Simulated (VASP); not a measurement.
Output of a VASP run:

File OUTCAR:
```
 ion  position               nearest neighbor table
   1  0.000  0.000  0.000-   2 2.28   2 2.28   2 2.28   2 2.28   2 2.28   2 2.28
   2  0.500  0.500  0.500-   1 2.28   1 2.28   1 2.28   1 2.28   1 2.28   1 2.28
  LATTYP: Found a face centered cubic cell.
 ALAT       =     4.5679871402
 Subroutine PRICEL returns:
 Original cell was already a primitive cell.
 Subroutine GETGRP returns: Found 48 space group operations
The static configuration has the point symmetry O_h .
The dynamic configuration has the point symmetry O_h .
 Subroutine INISYM returns: Found 48 space group operations
 Subroutine IBZKPT returns following result:
 Found    120 irreducible k-points:

 Following reciprocal coordinates:
            Coordinates               Weight
  0.000000  0.000000  0.000000      1.000000
  0.066667  0.000000  0.000000      8.000000
  0.133333  0.000000  0.000000      8.000000
  0.200000  0.000000  0.000000      8.000000
  0.266667  0.000000  0.000000      8.000000
  0.333333  0.000000  0.000000      8.000000
  0.400000  0.000000  0.000000      8.000000
  0.466667  0.000000  0.000000      8.000000
  0.066667  0.066667  0.000000      6.000000
  0.133333  0.066667  0.000000     24.000000
  0.200000  0.066667  0.000000     24.000000
  0.266667  0.066667  0.000000     24.000000
  0.333333  0.066667  0.000000     24.000000
  0.400000  0.066667  0.000000     24.000000
  0.466667  0.066667  0.000000     24.000000
 -0.466667  0.066667  0.000000     24.000000
 -0.400000  0.066667  0.000000     24.000000
 -0.333333  0.066667  0.000000     24.000000
 -0.266667  0.066667  0.000000     24.000000
 -0.200000  0.066667  0.000000     24.000000
 -0.133333  0.066667  0.000000     24.000000
 -0.066667  0.066667  0.000000     12.000000
  0.133333  0.133333  0.000000      6.000000
  0.200000  0.133333  0.000000     24.000000
  0.266667  0.133333  0.000000     24.000000
  0.333333  0.133333  0.000000     24.000000
  0.400000  0.133333  0.000000     24.000000
  0.466667  0.133333  0.000000     24.000000
 -0.466667  0.133333  0.000000     24.000000
 -0.400000  0.133333  0.000000     24.000000
 -0.333333  0.133333  0.000000     24.000000
 -0.266667  0.133333  0.000000     24.000000
 -0.200000  0.133333  0.000000     24.000000
 -0.133333  0.133333  0.000000     12.000000
  0.200000  0.200000  0.000000      6.000000
  0.266667  0.200000  0.000000     24.000000
  0.333333  0.200000  0.000000     24.000000
  0.400000  0.200000  0.000000     24.000000
  0.466667  0.200000  0.000000     24.000000
 -0.466667  0.200000  0.000000     24.000000
   k-points           NKPTS =    120   k-points in BZ     NKDIM =    120   number of bands    NBANDS=     12
   number of dos      NEDOS =    601   number of ions     NIONS =      2
   total plane-waves  NPLWV =  13824
   dimension x,y,z NGX =    24 NGY =   24 NGZ =   24
   dimension x,y,z NGXF=    48 NGYF=   48 NGZF=   48
   ions per type =               1   1
   PREC   = accura    normal or accurate (medium, high low for compatibility)
   ISTART =      0    job   : 0-new  1-cont  2-samecut
   ICHARG =      2    charge: 1-file 2-atom 10-const
   ISPIN  =      1    spin polarized calculation?
   LNONCOLLINEAR =      F non collinear calculations
   LSORBIT =      F    spin-orbit coupling
   INIWAV =      1    electr: 0-lowe 1-rand  2-diag
   ENCUT  =  520.0 eV  38.22 Ry    6.18 a.u.   6.01  6.01  6.01*2*pi/ulx,y,z
   NELM   =    100;   NELMIN=  2; NELMDL= -5     # of ELM steps
   EDIFF  = 0.1E-06   stopping-criterion for ELM
   LREAL  =      F    real-space projection
   NLSPLINE    = F    spline interpolate recip. space projectors
   LMAXMIX     =    4 max onsite mixed and CHGCAR
   VOSKOWN=      0    Vosko Wilk Nusair interpolation
   EDIFFG = 0.1E-05   stopping-criterion for IOM
   NSW    =      0    number of steps for IOM
   NBLOCK =      1;   KBLOCK =      1    inner block; outer block
   IBRION =     -1    ionic relax: 0-MD 1-quasi-New 2-CG
...
```

**OSZICAR**
```
       N       E                     dE             d eps       ncg     rms          rms(c)
DAV:   1     0.156480435122E+03    0.15648E+03   -0.92707E+03  2896   0.141E+03
DAV:   2    -0.976591179827E+01   -0.16625E+03   -0.15922E+03  3340   0.495E+02
DAV:   3    -0.190451646603E+02   -0.92793E+01   -0.90398E+01  4176   0.947E+01
DAV:   4    -0.196324811445E+02   -0.58732E+00   -0.58350E+00  4288   0.242E+01
DAV:   5    -0.196596823613E+02   -0.27201E-01   -0.26821E-01  4432   0.419E+00    0.137E+01
DAV:   6    -0.151319303189E+02    0.45278E+01   -0.29111E+01  4356   0.429E+01    0.458E+00
DAV:   7    -0.148046318470E+02    0.32730E+00   -0.18236E+00  4304   0.137E+01    0.229E+00
DAV:   8    -0.148201546815E+02   -0.15523E-01   -0.13184E-01  4340   0.451E+00    0.754E-01
DAV:   9    -0.148181934466E+02    0.19612E-02   -0.11802E-02  4528   0.133E+00    0.244E-01
DAV:  10    -0.148190061127E+02   -0.81267E-03   -0.20728E-03  3420   0.550E-01    0.112E-01
DAV:  11    -0.148189601944E+02    0.45918E-04   -0.18976E-04  4532   0.162E-01    0.218E-02
DAV:  12    -0.148189749218E+02   -0.14727E-04   -0.56058E-05  3552   0.828E-02    0.118E-02
DAV:  13    -0.148189707513E+02    0.41705E-05   -0.47113E-06  4196   0.222E-02    0.210E-03
DAV:  14    -0.148189696117E+02    0.11396E-05   -0.54734E-07  3676   0.680E-03    0.989E-04
DAV:  15    -0.148189699040E+02   -0.29229E-06   -0.17725E-07  3108   0.393E-03    0.469E-04
DAV:  16    -0.148189699417E+02   -0.37709E-07   -0.72604E-09  1928   0.991E-04
   1 F= -.14818970E+02 E0= -.14818970E+02  d E =0.000000E+00
```

### OUTCAR
```
------------------------ aborting loop because EDIFF is reached ----------------------------------------
  FORCE on cell =-STRESS in cart. coord.  units (eV):
  Direction    XX          YY          ZZ          XY          YZ          ZX
  --------------------------------------------------------------------------------------
  Total       -0.0013263     -0.0013263     -0.0013263      0.0000000     -0.0000000      0.0000000
  in kB       -0.0891766     -0.0891766     -0.0891766      0.0000000     -0.0000000      0.0000000
  external PRESSURE =      -0.0891766 kB  Pullay stress =       0.0000000 kB
  volume of cell :       23.83
      direct lattice vectors                 reciprocal lattice vectors
     0.000000000  2.283993570  2.283993570    -0.218914802  0.218914802  0.218914802
     2.283993570  0.000000000  2.283993570     0.218914802 -0.218914802  0.218914802
     2.283993570  2.283993570  0.000000000     0.218914802  0.218914802 -0.218914802
  FREE ENERGIE OF THE ION-ELECTRON SYSTEM (eV)
  ---------------------------------------------------
  free  energy   TOTEN  =       -14.8189699417 eV

  energy  without entropy=      -14.8189699417  energy(sigma->0) =      -14.81896994

 total charge

# of ion       s       p       d       tot
------------------------------------------
    1        2.154   6.059   2.365  10.577
    2        0.883   1.551   0.000   2.434
--------------------------------------------------
tot          3.037   7.610   2.365  13.011
```
(Selected blocks of OUTCAR.)

POSCAR:
```
NbC
1
    0.0000000000     2.2839935701     2.2839935701
    2.2839935701     0.0000000000     2.2839935701
    2.2839935701     2.2839935701     0.0000000000
Nb C
1 1
Direct
  0.0000000000   0.0000000000   0.0000000000
  0.5000000000   0.5000000000   0.5000000000
```

Write an INCAR and KPOINTS that could have produced this output.

This is not unique; one that fits is the input of the run itself, vdW-DF2, plane waves, VASP's PBE PAW potentials (set 64).

### INCAR
```
AGGAC  =  0.0
ALGO  =  Normal
EDIFF  =  1E-7
ENCUT  =  520
GGA  =  ML
ISIF  =  2
ISMEAR  =  -5
LASPH  =  .True.
LCHARG  =  .True.
LMAXMIX  =  4
LORBIT  =  11
LREAL  =  .False.
LUSE_VDW  =  .True.
LWAVE  =  .False.
NEDOS  =  601
NELM  =  100
PREC  =  Accurate
SYSTEM  =  NbC
ZAB_VDW  =  -1.8867
```

KPOINTS:
```
Automatic mesh
0
Gamma
15 15 15
0 0 0
```

POTCAR, in this order: Nb_sv C (PBE.64 set). Program: vasp_std.

For a metal the tetrahedron method with Blöchl corrections gives inexact stress and forces.

The compound is NbC in the rock salt structure. It was relaxed first, which changed the volume by +7 %. The electron count is odd and the run is not spin-polarised, which forces a metal.
